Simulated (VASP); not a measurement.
OSZICAR of a VASP run on HCl:

File OSZICAR:
```
       N       E                     dE             d eps       ncg     rms          rms(c)
DAV:   1     0.661238579250E+02    0.66124E+02   -0.15855E+03    24   0.457E+02
DAV:   2     0.175337119986E+02   -0.48590E+02   -0.48590E+02    32   0.505E+01
DAV:   3    -0.491670075880E+01   -0.22450E+02   -0.22450E+02    24   0.566E+01
DAV:   4    -0.629516846247E+01   -0.13785E+01   -0.13785E+01    16   0.169E+01
DAV:   5    -0.631127299255E+01   -0.16105E-01   -0.16105E-01    24   0.213E+00    0.774E+00
DAV:   6    -0.615276355532E+01    0.15851E+00   -0.25890E-01    32   0.286E+00    0.472E+00
DAV:   7    -0.609838895092E+01    0.54375E-01   -0.21487E-01    24   0.262E+00    0.750E-01
DAV:   8    -0.609320947634E+01    0.51795E-02   -0.22517E-02    24   0.104E+00    0.265E-01
DAV:   9    -0.609410128536E+01   -0.89181E-03   -0.64971E-04    16   0.170E-01    0.142E-01
DAV:  10    -0.609641595110E+01   -0.23147E-02   -0.45621E-04    24   0.137E-01    0.104E-01
DAV:  11    -0.609829326521E+01   -0.18773E-02   -0.58341E-04    24   0.152E-01    0.879E-02
DAV:  12    -0.610058572424E+01   -0.22925E-02   -0.28765E-04    24   0.931E-02    0.198E-02
DAV:  13    -0.610159854481E+01   -0.10128E-02   -0.17427E-04    24   0.647E-02    0.157E-02
DAV:  14    -0.610244234225E+01   -0.84380E-03   -0.88958E-05    24   0.458E-02    0.107E-02
DAV:  15    -0.610269000793E+01   -0.24767E-03   -0.16959E-05    24   0.218E-02    0.294E-03
DAV:  16    -0.610278630741E+01   -0.96299E-04   -0.33717E-06    24   0.972E-03    0.216E-03
DAV:  17    -0.610284042954E+01   -0.54122E-04   -0.26693E-06    16   0.776E-03    0.143E-03
DAV:  18    -0.610286650990E+01   -0.26080E-04   -0.61898E-07    16   0.414E-03    0.703E-04
DAV:  19    -0.610287382122E+01   -0.73113E-05   -0.15806E-07    16   0.196E-03
   1 F= -.61117305E+01 E0= -.61117305E+01  d E =-.611173E+01
       N       E                     dE             d eps       ncg     rms          rms(c)
DAV:   1    -0.610160787913E+01    0.12586E-02   -0.17082E-01    16   0.289E+00    0.448E-01
DAV:   2    -0.610185759309E+01   -0.24971E-03   -0.47970E-03    24   0.662E-01    0.886E-02
DAV:   3    -0.610178535065E+01    0.72242E-04   -0.17405E-04    24   0.975E-02    0.538E-02
DAV:   4    -0.610178871798E+01   -0.33673E-05   -0.96584E-05    24   0.708E-02
   2 F= -.61106446E+01 E0= -.61106446E+01  d E =0.108583E-02
       N       E                     dE             d eps       ncg     rms          rms(c)
DAV:   1    -0.610317687159E+01   -0.13915E-02   -0.71959E-02    16   0.187E+00    0.287E-01
DAV:   2    -0.610329431064E+01   -0.11744E-03   -0.20185E-03    24   0.431E-01    0.610E-02
DAV:   3    -0.610327243277E+01    0.21878E-04   -0.67558E-05    24   0.606E-02    0.380E-02
DAV:   4    -0.610327703994E+01   -0.46072E-05   -0.42107E-05    16   0.472E-02
   3 F= -.61121334E+01 E0= -.61121334E+01  d E =-.402962E-03
```

Question: Which electronic solver shows in the log?

Answer: It is blocked Davidson (ALGO = Normal, or the opening steps of other solvers). The INCAR had ALGO = Normal.

Question: Can the final energy be trusted as converged?

Answer: The run converged. It stopped with EDIFF = 1E-5, NELM = 100, NSW = 70 and EDIFFG = -0.03 after 3 ionic steps (PBE GGA with D3 dispersion (Becke-Johnson damping), plane waves, VASP's PBE PAW potentials (set 64)).

The cell is a molecule in a box.
